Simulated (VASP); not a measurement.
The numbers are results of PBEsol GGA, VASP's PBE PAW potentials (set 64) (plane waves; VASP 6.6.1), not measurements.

A VASP calculation is set up with these files.

KPOINTS:
```
Automatic mesh
0
Gamma
8 8 8
0 0 0
```

### INCAR
```
# general
SYSTEM  = WTe
PREC    = Accurate
ENCUT   = 400
LREAL   = F   # projection in real space or not
LASPH   = T   # aspherical one-centre terms

# electronic loop
EDIFF   = 1E-6
NELM    = 100
ALGO    = Normal   # blocked Davidson
LMAXMIX = 6

# smearing
ISMEAR  = 1   # Methfessel-Paxton
SIGMA   = 0.1

# functional
GGA     = PS

# ions
IBRION  = 2   # conjugate gradients
NSW     = 60   # most ionic steps
ISIF    = 3   # ions, shape and volume
EDIFFG  = -0.01

# output
LWAVE   = F
LCHARG  = F
```

POSCAR:
```
WTe
1.0
  0.0000000000   3.4641020000   3.4641020000
  3.4641020000   0.0000000000   3.4641020000
  3.4641020000   3.4641020000   0.0000000000
W Te
1 1
Cart
  0.0000000000   0.0000000000   0.0000000000
  1.7320510000   1.7320510000   1.7320510000
```

POTCAR, in this order: W_sv Te (PBE.64 set). Program: vasp_std.

Energy and stress use the plane-wave basis of the starting cell. Unless said otherwise, spin-orbit coupling is left out, though it shifts the bands of the heavy elements here.

**Question.** Predict the energy per atom (σ→0), volume per atom, band gap (on the k-mesh).

**Answer.** 
```yaml
energy per atom (σ→0): -7.106 eV/atom
band gap (on the k-mesh): none (metal, semimetal or under 0.01 eV)
volume_per_atom: 27.38 Å³/atom
```

### OSZICAR
```
...
       N       E                     dE             d eps       ncg     rms          rms(c)
DAV:   1    -0.142162435851E+02   -0.52062E-02   -0.10093E-01   878   0.380E+00    0.638E-01
DAV:   2    -0.142119048601E+02    0.43387E-02   -0.19302E-02   830   0.120E+00    0.119E-01
DAV:   3    -0.142115391650E+02    0.36570E-03   -0.68028E-04   962   0.191E-01    0.697E-02
DAV:   4    -0.142114493080E+02    0.89857E-04   -0.29682E-04   938   0.144E-01    0.507E-02
DAV:   5    -0.142114531040E+02   -0.37960E-05   -0.14747E-05  1012   0.363E-02    0.172E-02
DAV:   6    -0.142114532823E+02   -0.17830E-06   -0.44065E-06   860   0.143E-02
   7 F= -.14211453E+02 E0= -.14211619E+02  d E =-.184259E-03
```

The structure was generated: WTe was put into the zinc blende type (F-43m), which need not be its known phase. This run relaxes it. Symmetry was kept, so distortions that lower it aren't found.
